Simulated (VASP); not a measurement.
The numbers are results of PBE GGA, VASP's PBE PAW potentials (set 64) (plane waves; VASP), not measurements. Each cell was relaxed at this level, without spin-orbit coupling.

Question: Which of these comes out without a gap?
(A) ZrS2, P-3m1 (164)
(B) MoS2, P6_3/mmc (194)
(C) Ag, Fm-3m (225)
(D) HgS, P3_221 (154)

Answer: C, Ag, Fm-3m (225). The others have gaps of 1.24 eV (MoS2, P6_3/mmc (194)), 1.76 eV (HgS, P3_221 (154)), 1.10 eV (ZrS2, P-3m1 (164)).
